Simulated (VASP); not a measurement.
A run of VASP 6.6.1:

Contents of INCAR:

```
SYSTEM = FeSb
PREC     = Accurate       ! precision mode
ENCUT    = 520            ! plane-wave cutoff, eV
EDIFF    = 1E-7           ! SCF threshold, eV
ISMEAR   = -1             ! smearing method
SIGMA    = 0.1            ! smearing width, eV
LREAL    = .FALSE.        ! projectors in reciprocal space
LASPH    = .TRUE.         ! aspherical terms in the spheres
NELM     = 150            ! most SCF steps
ALGO     = Normal         ! electronic algorithm
ISIF     = 2              ! what is computed and relaxed
LWAVE    = .FALSE.        ! write WAVECAR
LCHARG   = .TRUE.         ! write CHGCAR
ISPIN    = 2              ! spin polarisation
MAGMOM   = 4 4 0 0        ! initial moments
LORBIT   = 11             ! projections on sites
LMAXMIX  = 4              ! l up to which the mixer works
GGA      = PE             ! functional
LELF     = .TRUE.         ! ELF
LVHAR    = .TRUE.       
NBANDS   = 25             ! bands
```

KPOINTS

```
Automatic mesh
0
G
  6 6 6
  0 0 0
```

Contents of POSCAR:

```
FeSb
1.0
    5.4891830200      2.7445915100      2.7445915100
    2.7445915100      5.4891830200      2.7445915100
    2.7445915100      2.7445915100      5.4891830200
Fe Sb
2 2
Direct
    0.0000000000      0.0000000000      0.0000000000
    0.5000000000      0.5000000000      0.5000000000
    0.2500000000      0.2500000000      0.2500000000
    0.7500000000      0.7500000000      0.7500000000
```

Potentials or basis: VASP PAW PBE potentials, release 64 (Fe, Sb).

Run with:

```sh
$ cat potpaw_PBE.64/Fe/POTCAR potpaw_PBE.64/Sb/POTCAR > POTCAR
$ mpirun -np 1 vasp_std > vasp.out
```

Hardware: 1 thread of Intel(R) Xeon(R) 6975P-C (Granite Rapids) (shared host).

How long does it take, and how much memory?

Wall time 6 min on 1 thread of Intel(R) Xeon(R) 6975P-C (Granite Rapids), on a shared host, peak memory 0.48 GiB. Counts: scf iterations 18, k points 32.
